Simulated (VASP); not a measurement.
The system is IrSe2.

```
Ir Se
1.0
     3.26627   -1.90701    0.00000
     3.26627    1.90701    0.00000
    -0.84704    0.00000    6.02698
Ir Se
1 2
Direct
  0.36300 0.36300 0.20000
  0.72700 0.72700 0.45000
  0.00000 0.00000 0.00000
```

The cell was built by a generator and needn't be a form met in nature.

* Program: VASP 6.6.1
* Task: relaxation of the atoms
* Functional: vdW-DF-cx
* Potentials or basis: VASP PAW PBE potentials, release 64 (Ir, Se)
* Cutoff: 520 eV
* k mesh: 8 × 8 × 5
* Occupations: fermi-dirac, width 0.05 eV
* Spin: no spin polarisation

At the start: pressure -9.3 GPa; volume 25.03 Å³/atom.

Question: Where does the relaxation end?

Answer: Over 9 steps the energy falls by 56.0 meV/atom; space group C2/m (No. 12, to 0.05 Å).

The path:
```tsv
step	energy change (eV)	largest force (eV/Å)	pressure (GPa)
1	0.0000	1.3778	-9.35
2	-0.1120	0.8131	-7.51
3	-0.1666	0.1040	-4.87
4	-0.1674	0.1016	-4.47
5	-0.1674	0.1056	-4.37
6	-0.1680	0.0366	-4.37
7	-0.1680	0.0364	-4.36
8	-0.1681	0.0168	-4.46
9	-0.1681	0.0039	-4.52
```

Final structure:
```yaml
crystal:
  lattice:
    - [3.26627, -1.90701, 0.00000]
    - [3.26627, 1.90701, 0.00000]
    - [-0.84704, 0.00000, 6.02698]
  atoms:
    - { symbol: Ir, position: [0.36333, 0.36333, 0.21670] }
    - { symbol: Se, position: [0.72567, 0.72567, 0.42378] }
    - { symbol: Se, position: [0.00100, 0.00100, 0.00952] }
```

Caveat: the PAW data sets were made with another functional, which shifts forces and pressure a little.

The vdW-DF-cx relaxation behind this (3 atoms in its input) took 14 min of wall time on one MPI rank of Intel Xeon Platinum 8488C (Sapphire Rapids). The command was `mpirun -np 1 vasp_std > vasp.out`. The host was shared with other jobs.
